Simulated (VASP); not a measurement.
# SiF₂: training a force field on the fly

SiF₂, molecule in box, 3 atoms in the cell. PBE, machine-learned force field trained on the fly; PAW potentials F, Si (PBE set).

## Input

INCAR.step1:
```
ALGO = Fast
ANDERSEN_PROB = 0.1
EDIFF = 1E-5
ENCUT = 400
IBRION = 0
ISIF = 2
ISMEAR = 0
ISYM = 0
LCHARG = F
LREAL = F
LWAVE = F
MDALGO = 1
ML_CTIFOR = 1E-6
ML_ICRITERIA = 0
ML_LMLFF = T
ML_MODE = train
ML_NMDINT = 1
ML_WTSIF = 1E-10
NELM = 100
NELMIN = 4
NSW = 160
POTIM = 0.7
PREC = Normal
RANDOM_SEED = 658117 0 0
SIGMA = 0.05
TEBEG = 300
```

INCAR.step2:
```
ALGO = Fast
EDIFF = 1E-5
ENCUT = 400
IBRION = 0
ISIF = 2
ISMEAR = 0
ISYM = 0
LANGEVIN_GAMMA = 10 10
LCHARG = F
LREAL = F
LWAVE = F
MDALGO = 3
ML_CTIFOR = 0.02
ML_LMLFF = T
ML_MODE = train
ML_NMDINT = 2
ML_WTSIF = 1E-10
NELM = 100
NELMIN = 4
NSW = 2500
POTIM = 0.7
PREC = Normal
RANDOM_SEED = 958131 0 0
SIGMA = 0.05
TEBEG = 180
TEEND = 375
```

INCAR.step3:
```
ALGO = Fast
EDIFF = 1E-5
ENCUT = 400
ISMEAR = 0
ISYM = 0
LCHARG = F
LREAL = F
LWAVE = F
ML_LMLFF = T
ML_MODE = refit
ML_WTSIF = 1E-10
NELM = 100
NELMIN = 4
PREC = Normal
SIGMA = 0.05
```

INCAR.step4:
```
ENCUT = 400
IBRION = -1
ISMEAR = 0
ISYM = 0
LCHARG = F
LWAVE = F
ML_LMLFF = T
ML_MODE = run
NSW = 0
NWRITE = 2
PREC = Normal
SIGMA = 0.05
```

INCAR.step5:
```
ALGO = Fast
EDIFF = 1E-5
ENCUT = 400
ISMEAR = 0
ISYM = 0
LCHARG = F
LREAL = F
LWAVE = F
NELM = 100
NELMIN = 4
PREC = Normal
SIGMA = 0.05
```

INCAR.step6:
```
EDIFFG = -2E-4
ENCUT = 400
IBRION = 2
ISIF = 2
ISMEAR = 0
ISYM = 0
LCHARG = F
LWAVE = F
ML_LMLFF = T
ML_MODE = run
NSW = 300
NWRITE = 0
PREC = Normal
SIGMA = 0.05
```

INCAR.step9:
```
ENCUT = 400
IBRION = 5
ISMEAR = 0
ISYM = 0
LCHARG = F
LWAVE = F
ML_LMLFF = T
ML_MODE = run
NFREE = 2
NSW = 1
NWRITE = 0
POTIM = 0.01
PREC = Normal
SIGMA = 0.05
```

KPOINTS:
```
k-points
0
Gamma
  1 1 1
```

POSCAR.step1:
```
SiF2
1.0
    7.5000000000      0.0000000000      0.0000000000
    0.0000000000      8.5000000000      0.0000000000
    0.0000000000      0.0000000000      7.0000000000
F Si
2 1
Direct
    0.5332600000      0.6439529500      0.5399642900
    0.5682333400      0.3560470500      0.5215785700
    0.4317666600      0.4918117600      0.4600357100
```

Commands (each step's output is kept before the next begins):
```
cat potpaw_PBE.64/F/POTCAR potpaw_PBE.64/Si/POTCAR > POTCAR
cp INCAR.step1 INCAR
cp POSCAR.step1 POSCAR
mpirun -np 4 vasp_gam > vasp.out
cp ML_ABN ../ML_AB
cp CONTCAR POSCAR
cp ../ML_AB ML_AB
cp INCAR.step2 INCAR
mpirun -np 4 vasp_gam > vasp.out
cp ML_ABN ../ML_AB
cp CONTCAR POSCAR
cp ../ML_AB ML_AB
cp INCAR.step3 INCAR
mpirun -np 4 vasp_gam > vasp.out
cp ML_FFN ../ML_FF
cp ../ML_FF ML_FF
rm ML_AB
cp INCAR.step4 INCAR
mpirun -np 4 vasp_gam > vasp.out
cp INCAR.step5 INCAR
mpirun -np 4 vasp_gam > vasp.out
cp INCAR.step6 INCAR
mpirun -np 4 vasp_gam > vasp.out
cp CONTCAR ../POSCAR.min
cp CONTCAR POSCAR
cp INCAR.step5 INCAR
mpirun -np 4 vasp_gam > vasp.out
cp INCAR.step4 INCAR
mpirun -np 4 vasp_gam > vasp.out
cp INCAR.step9 INCAR
mpirun -np 4 vasp_gam > vasp.out
# HESSEMAT: energy, positions and Cartesian Hessian from this step
cp HESSEMAT ../HESSEMAT
```

## Result

- Force error of the fit (eV/Å): 0.004
- Energy error of the fit (eV/atom): 0.0000
- DFT steps: 165

The training runs are MD at 180 to 375 K, 1.9 ps in all.

Between the last frame of the training run and the structure relaxed on the force field, the force field gives 0.020 eV and DFT 0.012 eV.

ML_LOGFILE.step1:
```
# STATUS This line describes the overall status of each step.
# STATUS
# STATUS nstep ..... MD time step or input structure counter
# STATUS state ..... One-word description of step action
# STATUS             - "accurate"  (1) : Errors are low, force field is used
# STATUS             - "threshold" (2) : Errors exceeded threshold, structure is sampled from ab initio
# STATUS             - "learning"  (3) : Stored configurations are used for training force field
# STATUS             - "critical"  (4) : Errors are high, ab initio sampling and learning is enforced
# STATUS             - "predict"   (5) : Force field is used in prediction mode only, no error checking
# STATUS             - "predfast"  (6) : Prediction mode only, no error checking, no error estimates
# STATUS             - "interval"  (7) : Errors exceeded threshold, but too close to last sampling (ML_NMDINT)
# STATUS is ........ Integer representation of above one-word description (integer in parenthesis)
# STATUS doabin .... Perform ab initio calculation (T/F)
# STATUS iff ....... Force field available (T/F, False after startup hints to possible convergence problems)
[... 34 lines left out ...]
BEEF                  157   4.18502255E-06   1.52218138E-03   8.34747649E-04   1.00000000E-06   6.34393189E-02   4.01396854E-02
BEEF                  158   4.23873692E-06   1.48666304E-03   8.06785884E-04   1.00000000E-06   6.36000586E-02   3.99136124E-02
BEEF                  159   3.96443738E-06   1.33822646E-03   7.14446935E-04   1.00000000E-06   6.36866270E-02   3.99205383E-02
BEEF                  160   3.88339371E-06   1.26416272E-03   6.65596419E-04   1.00000000E-06   6.32788213E-02   3.94758766E-02
ERR                   157   7.34820172E-05   5.21037837E-03   5.51916099E+00
ERR                   158   7.44848617E-05   5.45076597E-03   5.75811736E+00
ERR                   159   7.33736139E-05   5.19348956E-03   5.46641886E+00
ERR                   160   7.31129947E-05   5.19034677E-03   5.46824872E+00
```

ML_LOGFILE.step2:
```
# STATUS This line describes the overall status of each step.
# STATUS
# STATUS nstep ..... MD time step or input structure counter
# STATUS state ..... One-word description of step action
# STATUS             - "accurate"  (1) : Errors are low, force field is used
# STATUS             - "threshold" (2) : Errors exceeded threshold, structure is sampled from ab initio
# STATUS             - "learning"  (3) : Stored configurations are used for training force field
# STATUS             - "critical"  (4) : Errors are high, ab initio sampling and learning is enforced
# STATUS             - "predict"   (5) : Force field is used in prediction mode only, no error checking
# STATUS             - "predfast"  (6) : Prediction mode only, no error checking, no error estimates
# STATUS             - "interval"  (7) : Errors exceeded threshold, but too close to last sampling (ML_NMDINT)
# STATUS is ........ Integer representation of above one-word description (integer in parenthesis)
# STATUS doabin .... Perform ab initio calculation (T/F)
# STATUS iff ....... Force field available (T/F, False after startup hints to possible convergence problems)
[... 30 lines left out ...]
SPRSC                   0       160       160 F         28        28 Si        15        15
SPRSC                1312       165       165 F         38        32 Si        20        17
BEEF                 2497   6.13220746E-04   1.81207685E-02   9.02850617E-03   2.00000000E-02   1.55683289E-01   6.96838791E-02
BEEF                 2498   6.08756978E-04   1.80563505E-02   9.01784056E-03   2.00000000E-02   1.54809305E-01   6.94349613E-02
BEEF                 2499   6.04130403E-04   1.79680458E-02   9.00326393E-03   2.00000000E-02   1.53927684E-01   6.92034480E-02
BEEF                 2500   5.99776842E-04   1.78616605E-02   8.98621817E-03   2.00000000E-02   1.53127838E-01   6.90107530E-02
ERR                     0   7.30508183E-05   5.18803767E-03   5.46582345E+00
ERR                  1312   5.54482585E-05   4.79230286E-03   5.79957424E+00
```

ML_LOGFILE.step3:
```
# STATUS This line describes the overall status of each step.
# STATUS
# STATUS nstep ..... MD time step or input structure counter
# STATUS state ..... One-word description of step action
# STATUS             - "accurate"  (1) : Errors are low, force field is used
# STATUS             - "threshold" (2) : Errors exceeded threshold, structure is sampled from ab initio
# STATUS             - "learning"  (3) : Stored configurations are used for training force field
# STATUS             - "critical"  (4) : Errors are high, ab initio sampling and learning is enforced
# STATUS             - "predict"   (5) : Force field is used in prediction mode only, no error checking
# STATUS             - "predfast"  (6) : Prediction mode only, no error checking, no error estimates
# STATUS             - "interval"  (7) : Errors exceeded threshold, but too close to last sampling (ML_NMDINT)
# STATUS is ........ Integer representation of above one-word description (integer in parenthesis)
# STATUS doabin .... Perform ab initio calculation (T/F)
# STATUS iff ....... Force field available (T/F, False after startup hints to possible convergence problems)
[... 19 lines left out ...]
# BEEF bee_max_stress ... Bayesian error estimate of stresses (max) (kB)
# BEEF bee_ave_stress ... Bayesian error estimate of stresses (average) (kB)
# BEEF              nstep       bee_energy    bee_max_force    bee_ave_force        threshold   bee_max_stress   bee_ave_stress
# BEEF                  2                3                4                5                6                7                8
# SPRSC This line shows the results of sparsification regarding the number
# SPRSC of reference structures and local reference configurations.
# SPRSC
STATUS                  0  learning  3      T      F         0         0
STATUS                  1  accurate  1      F      T         1         1
SPRSC                   0       165       165 F         32        32 Si        17        17
ERR                     0   4.25776572E-05   3.62896262E-03   5.95515210E+00
```

VASP 6.6.1 took 159 s on 4 cores (Intel Xeon Platinum 8259CL @ 2.50GHz (Skylake/Cascade Lake)), a shared host.
